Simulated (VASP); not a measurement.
# CdSe: what each functional gives, and what it costs

Aim: the band gap of CdSe at many levels of theory on one cell, with the cost of each. The levels: LDA, PBE, r2SCAN, TB-mBJ, AM05, HSE06, r2SCAN0, HSEsol, r2SCANh, r2SCAN-EpsX, PBE + SOC, HSE06 + SOC and TB-mBJ + SOC. LASPH is on for some levels and off for others; the table marks which. The start is a computed cell from the Materials Project.

Main program and level: VASP 6.6.1; LDA; plane waves and PAW (Cd, Se), in the first sound run; inputs show where later runs differ.

### 1. Set-up

Symmetry: F-43m, No. 216, cubic system. The conventional cell has a = 6.141 Å, b = 6.141 Å, c = 6.141 Å, α = 90.00°, β = 90.00°, γ = 90.00°. Nearest to Cd lie 4 Se at 2.66 Å. Nearest to Se lie 4 Cd at 2.66 Å. Farther neighbours and most contacts between anions are not listed.

As a file:

```cif
data_structure
_symmetry_space_group_name_H-M 'P 1'
_symmetry_Int_Tables_number 1
_cell_length_a 4.3420
_cell_length_b 4.3420
_cell_length_c 4.3420
_cell_angle_alpha 60.000
_cell_angle_beta 60.000
_cell_angle_gamma 60.000
_cell_volume 57.88
loop_
_atom_site_label
_atom_site_type_symbol
_atom_site_fract_x
_atom_site_fract_y
_atom_site_fract_z
_atom_site_occupancy
Cd1 Cd 0.00000 0.00000 0.00000 1
Se2 Se 0.75000 0.75000 0.75000 1
```

### 2. Bands with LDA, k 4×4×4

Levels along the symmetry lines show where the bands peak and cross; KPOINTS_OPT computes them in the converged potential. LDA, the lowest rung, knows the local density alone.

INCAR reads:

```
SYSTEM = CdSe
PREC = Accurate
ENCUT = 400
EDIFF = 1E-06
NELM = 100
ISMEAR = 0
SIGMA = 0.02
LREAL = .FALSE.
ALGO = Normal
GGA = CA
NBANDS = 21
LORBIT = 11
LWAVE = .FALSE.
LCHARG = .FALSE.
KPAR = 4
```

POSCAR reads:

```
CdSe
1.0
    0.0000000000      3.0702711986      3.0702711986
    3.0702711986      0.0000000000      3.0702711986
    3.0702711986      3.0702711986      0.0000000000
Cd Se
1 1
Direct
    0.0000000000      0.0000000000      0.0000000000
    0.7500000000      0.7500000000      0.7500000000
```

KPOINTS reads:

```
Automatic mesh
0
Gamma
4 4 4
0 0 0
```

KPOINTS_OPT reads:

```
Line mode
16
Line-mode
Reciprocal
  0.00000000   0.00000000   0.00000000 GAMMA
  0.50000000   0.00000000   0.50000000 X

  0.50000000   0.00000000   0.50000000 X
  0.50000000   0.25000000   0.75000000 W

  0.50000000   0.25000000   0.75000000 W
  0.37500000   0.37500000   0.75000000 K

  0.37500000   0.37500000   0.75000000 K
  0.00000000   0.00000000   0.00000000 GAMMA

  0.00000000   0.00000000   0.00000000 GAMMA
  0.50000000   0.50000000   0.50000000 L

  0.50000000   0.50000000   0.50000000 L
  0.62500000   0.25000000   0.62500000 U

  0.62500000   0.25000000   0.62500000 U
  0.50000000   0.25000000   0.75000000 W

  0.50000000   0.25000000   0.75000000 W
  0.50000000   0.50000000   0.50000000 L

  0.50000000   0.50000000   0.50000000 L
  0.37500000   0.37500000   0.75000000 K

  0.62500000   0.25000000   0.62500000 U
  0.50000000   0.00000000   0.50000000 X
```

PAW data sets: Cd and Se (PBE family, release 64).

Command:

```bash
$ mpirun -np 4 vasp_std
```

Numbers of over 12 decimals in the logs are rounded to 6 here.

The program printed:

```text
[banner, memory and clock lines left out]
running    4 mpi-ranks, on    1 nodes
 distrk:  each k-point on    1 cores,    4 groups
 distr:  one band on    1 cores,    1 groups

 POSCAR found type information on POSCAR CdSe
 POSCAR found :  2 types and       2 ions
|                                                                             |
|               ----> ADVICE to this user running VASP <----                  |
|                                                                             |
|     You enforced a specific xc type in the INCAR file but a different       |
|     [... a line on the potential file left out ...]
|     I HOPE YOU KNOW WHAT YOU ARE DOING!                                     |
|                                                                             |

 LDA part: xc-table for (Slater(with rela. corr.)+CA(PZ))
 , standard interpolation
 POSCAR, INCAR and KPOINTS ok, starting setup
 FFT: planning ... GRIDC
 FFT: planning ... GRID_SOFT
 FFT: planning ... GRID
 WAVECAR not read
 entering main loop
       N       E                     dE             d eps       ncg     rms          rms(c)
DAV:   1     0.990783972111E+02    0.99078E+02   -0.73252E+03   352   0.628E+02
DAV:   2    -0.299271178524E+01   -0.10207E+03   -0.96000E+02   386   0.189E+02
DAV:   3    -0.715784530091E+01   -0.41651E+01   -0.41456E+01   401   0.398E+01
DAV:   4    -0.717426174469E+01   -0.16416E-01   -0.16415E-01   381   0.250E+00
DAV:   5    -0.717434415529E+01   -0.82411E-04   -0.82410E-04   399   0.161E-01    0.530E+00
DAV:   6    -0.674812774223E+01    0.42622E+00   -0.48766E-01   451   0.854E+00    0.440E+00
DAV:   7    -0.672300079869E+01    0.25127E-01   -0.11182E-01   396   0.186E+00    0.214E+00
DAV:   8    -0.671934655945E+01    0.36542E-02   -0.11959E-02   371   0.101E+00    0.204E-01
DAV:   9    -0.671904251218E+01    0.30405E-03   -0.10281E-03   401   0.360E-01    0.440E-02
DAV:  10    -0.671903272295E+01    0.97892E-05   -0.10587E-04   376   0.104E-01    0.366E-02
DAV:  11    -0.671903958487E+01   -0.68619E-05   -0.19979E-05   386   0.292E-02    0.173E-02
DAV:  12    -0.671903899997E+01    0.58490E-06   -0.11012E-06   317   0.115E-02
   1 F= -.67190390E+01 E0= -.67190390E+01  d E =-.316095E-16
 Start KPOINTS_OPT (optional k-point list driver)
k-point batch [1-8\160]
       N       E                     dE             ncg
DAV:   1     0.769146014222E+02   -0.68309E+03      336
DAV:   2    -0.746626704073E+03   -0.82354E+03      391
DAV:   3    -0.780661416276E+03   -0.34035E+02      401
DAV:   4    -0.780792981998E+03   -0.13157E+00      401
DAV:   5    -0.780793581900E+03   -0.59990E-03      396
DAV:   6    -0.780793587101E+03   -0.52012E-05      386
DAV:   7    -0.780793587151E+03   -0.49828E-07      279
[...]
k-point batch [153-160\160]
       N       E                     dE             ncg
DAV:   1    -0.457875293719E+02   -0.43652E+04      352
DAV:   2    -0.821168114712E+03   -0.77538E+03      376
DAV:   3    -0.851792841059E+03   -0.30625E+02      401
DAV:   4    -0.851917019082E+03   -0.12418E+00      396
DAV:   5    -0.851917689934E+03   -0.67085E-03      411
DAV:   6    -0.851917696880E+03   -0.69461E-05      396
DAV:   7    -0.851917696958E+03   -0.77686E-07      347
```

The job ended after 6.6 s (4 MPI ranks of Intel Xeon 6975P-C (Granite Rapids), shared host; peak memory 0.59 GiB; 25 s of CPU time).

The logs omit lines about the potential files and the build; timing stands in the text.

Parts of OUTCAR (step 2):

```text
ion  position               nearest neighbor table
   1  0.000  0.000  0.000-   2 2.66   2 2.66   2 2.66   2 2.66
   2  0.750  0.750  0.750-   1 2.66   1 2.66   1 2.66   1 2.66

  LATTYP: Found a face centered cubic cell.
 ALAT       =     6.1405423972

 Subroutine GETGRP returns: Found 24 space group operations
 (whereof 24 operations were pure point group operations)

The static configuration has the point symmetry T_d .

 Found      8 irreducible k-points:

   k-points           NKPTS =      8   k-points in BZ     NKDIM =      8   number of bands    NBANDS=     21

   dimension x,y,z NGX =    28 NGY =   28 NGZ =   28
   dimension x,y,z NGXF=    56 NGYF=   56 NGZF=   56

   ENCUT  =  400.0 eV  29.40 Ry    5.42 a.u.   7.08  7.08  7.08*2*pi/ulx,y,z

   NELECT =      18.0000    total number of electrons

 k-points in reciprocal lattice and weights: Automatic mesh
   0.00000000  0.00000000  0.00000000       0.016
   0.25000000  0.00000000  0.00000000       0.125
   0.50000000  0.00000000  0.00000000       0.062
   0.25000000  0.25000000  0.00000000       0.094
   0.50000000  0.25000000  0.00000000       0.375
  -0.25000000  0.25000000  0.00000000       0.188
   0.50000000  0.50000000  0.00000000       0.047
  -0.25000000  0.50000000  0.25000000       0.094

 average (electrostatic) potential at core
       1 -40.1372       2 -56.5346

 E-fermi :   0.6238

 k-point     1 :       0.0000    0.0000    0.0000
  band No.  band energies     occupation
    ...
      5      -7.0664      2.00000
      6      -7.0664      2.00000
      7       0.4541      2.00000
      8       0.4541      2.00000
      9       0.4541      2.00000
     10       0.7322      0.00000
     11       6.2113      0.00000
     12       6.2113      0.00000
     13       6.2113      0.00000
     14       9.7942      0.00000
    ...

 k-point     2 :       0.2500    0.0000    0.0000
  band No.  band energies     occupation
    ...
      5      -7.0646      2.00000
      6      -7.0646      2.00000
      7      -2.2406      2.00000
      8       0.0621      2.00000
      9       0.0621      2.00000
     10       2.4869      0.00000
     11       6.1735      0.00000
     12       6.7216      0.00000
     13       6.7216      0.00000
     14      10.2375      0.00000
    ...

 k-point     3 :       0.5000    0.0000    0.0000
  band No.  band energies     occupation
    ...
      5      -7.0446      2.00000
      6      -6.7926      2.00000
      7      -3.8877      2.00000
      8      -0.2746      2.00000
      9      -0.2746      2.00000
     10       2.5816      0.00000
     11       6.7265      0.00000
     12       6.7265      0.00000
     13       7.5486      0.00000
     14      10.1239      0.00000
    ...

  Total       -1.0661395     -1.0661395     -1.0661395      0.0000000      0.0000000      0.0000000
  in kB      -29.5096746    -29.5096746    -29.5096746      0.0000000      0.0000000      0.0000000
  external PRESSURE =     -29.5096746 kB  Pullay stress =       0.0000000 kB

  energy-cutoff  :      400.00
  volume of cell :       57.88
      direct lattice vectors                 reciprocal lattice vectors
     0.000000000  3.070271199  3.070271199    -0.162852063  0.162852063  0.162852063
     3.070271199  0.000000000  3.070271199     0.162852063 -0.162852063  0.162852063
     3.070271199  3.070271199  0.000000000     0.162852063  0.162852063 -0.162852063

 POSITION                                       TOTAL-FORCE (eV/Angst)
 -----------------------------------------------------------------------------------
      0.00000      0.00000      0.00000         0.000000      0.000000      0.000000
      4.60541      4.60541      4.60541        -0.000000     -0.000000     -0.000000
 -----------------------------------------------------------------------------------
    total drift:                                0.000000      0.000000     -0.000000

  FREE ENERGIE OF THE ION-ELECTRON SYSTEM (eV)
  ---------------------------------------------------
  free  energy   TOTEN  =        -6.7190390000 eV

  energy  without entropy=       -6.7190390000  energy(sigma->0) =       -6.71903900

 total charge
# of ion       s       p       d       tot
------------------------------------------
    1        0.446   0.307   9.549  10.302
    2        1.447   2.363   0.020   3.831
--------------------------------------------------
tot          1.893   2.670   9.569  14.132

[... 3 further parts left out ...]
```

Spin-orbit coupling is off here; it would split degenerate levels, and where the valence top consists of them it lifts Se p states by about 0.1 eV. The PAW data sets were made with PBE, though LDA sets exist; this is a small mismatch. At this level the cell is under a tension of 3.0 GPa, so at these settings it is away from equilibrium.

This step gave:

* SCF cycles: 12
* electrons: 18
* bands: 21
* irreducible k-points: 8
* symmetry operations: 24
* free energy (TOTEN): -6.719 eV
* Fermi energy: 0.6238 eV
* pressure: -2.951 GPa
* metallic, judged on the points sampled: no
* least gap on mesh and path: 0.2779 eV
* least direct gap on mesh and path: 0.2780 eV
* valence top at k: 0, 0, 0
* conduction bottom at k: 0, 0, 0
* least direct gap at k: 0, 0, 0

Electronic bands along the path, in eV, zero at the valence-band top; v1 is the highest filled band, c1 the lowest empty one:

| point | v4 | v3 | v2 | v1 | c1 | c2 | c3 | c4 |
| --- | --- | --- | --- | --- | --- | --- | --- | --- |
| Γ | -7.52 | 0.00 | 0.00 | 0.00 | 0.28 | 5.76 | 5.76 | 5.76 |
| 0.53 of the way | -7.49 | -2.77 | -1.10 | -1.10 | 3.15 | 3.91 | 7.59 | 7.60 |
| X | -7.19 | -4.06 | -1.80 | -1.80 | 2.95 | 3.55 | 8.73 | 9.83 |
| 0.47 of the way | -7.13 | -4.02 | -1.98 | -1.97 | 3.59 | 4.03 | 8.20 | 8.25 |
| W | -7.07 | -3.96 | -2.19 | -2.16 | 4.78 | 5.03 | 6.20 | 7.38 |
| 0.47 of the way | -7.09 | -3.98 | -2.38 | -1.79 | 4.12 | 4.95 | 6.89 | 7.73 |
| K | -7.10 | -4.00 | -2.47 | -1.48 | 3.50 | 4.93 | 7.97 | 8.34 |
| 0.47 of the way | -7.46 | -3.12 | -1.51 | -0.48 | 3.04 | 5.53 | 6.07 | 6.55 |
| Γ | -7.52 | 0.00 | 0.00 | 0.00 | 0.28 | 5.76 | 5.76 | 5.76 |
| 0.53 of the way | -7.52 | -2.87 | -0.43 | -0.43 | 2.07 | 5.81 | 6.29 | 6.29 |
| L | -7.25 | -4.34 | -0.73 | -0.73 | 2.13 | 6.27 | 6.27 | 7.09 |
| 0.53 of the way | -7.18 | -4.13 | -1.89 | -1.06 | 3.35 | 5.38 | 7.11 | 7.12 |
| U | -7.10 | -4.00 | -2.47 | -1.48 | 3.50 | 4.93 | 7.97 | 8.34 |
| 0.53 of the way | -7.09 | -3.98 | -2.38 | -1.79 | 4.12 | 4.95 | 6.89 | 7.73 |
| W | -7.07 | -3.96 | -2.19 | -2.16 | 4.78 | 5.03 | 6.20 | 7.38 |
| 0.47 of the way | -7.16 | -4.08 | -2.04 | -1.25 | 3.73 | 5.23 | 6.54 | 7.89 |
| L | -7.25 | -4.34 | -0.73 | -0.73 | 2.13 | 6.27 | 6.27 | 7.09 |
| 0.53 of the way | -7.18 | -4.13 | -1.89 | -1.06 | 3.35 | 5.38 | 7.11 | 7.12 |
| K | -7.10 | -4.00 | -2.47 | -1.48 | 3.50 | 4.93 | 7.97 | 8.34 |
| jump to U | -7.10 | -4.00 | -2.47 | -1.48 | 3.50 | 4.93 | 7.97 | 8.34 |
| 0.47 of the way | -7.15 | -4.04 | -2.11 | -1.71 | 3.24 | 3.98 | 8.40 | 9.22 |
| X | -7.19 | -4.06 | -1.80 | -1.80 | 2.95 | 3.55 | 8.73 | 9.83 |

Of the projections kept (Cd, Se), the largest for each band there, as a share of the weight inside these atoms' spheres; weight between the spheres isn't counted:

| point | v4 | v3 | v2 | v1 | c1 | c2 | c3 | c4 |
| --- | --- | --- | --- | --- | --- | --- | --- | --- |
| Γ | Cd 1.00 | Se 0.82 | Se 0.82 | Se 0.82 | Cd 0.59 | Cd 0.75 | Cd 0.75 | Cd 0.75 |
| X | Cd 0.94 | Cd 0.53 | Se 0.80 | Se 0.80 | Cd 0.67 | Cd 0.63 | Se 0.83 | Se 0.51 |
| W | Cd 0.94 | Cd 0.50 | Se 0.74 | Se 0.79 | Se 0.54 | Se 0.68 | Cd 0.68 | Se 0.57 |
| K | Cd 0.94 | Cd 0.50 | Se 0.76 | Se 0.80 | Cd 0.64 | Se 0.59 | Se 0.78 | Cd 0.63 |
| Γ | Cd 1.00 | Se 0.82 | Se 0.82 | Se 0.82 | Cd 0.59 | Cd 0.75 | Cd 0.75 | Cd 0.75 |
| L | Cd 0.96 | Se 0.58 | Se 0.81 | Se 0.81 | Cd 0.66 | Cd 0.66 | Cd 0.66 | Se 0.81 |

The gap is 0.28 eV, direct at Γ.

(Part 1 of 8 ends here.)

[Lines on the potential files, build, host, timing and source positions are cut from VASP's logs without a mark.]

[Logs are printed without paths, hosts, clocks, repeated set-up lines and the standing remarks that a program may print on its own settings, such as how far it seeks lower states.]

[Hosts, paths, dates, database ids (printed as entryN), source tags and the programs' standing remarks are cut or masked in the printed files.]

[A measured line is paired with the nearest computed mode of its activity, which favours agreement.]

[In band tables of VASP the shares of atoms and orbitals are scaled to a sum of 1 inside the atoms' spheres.]
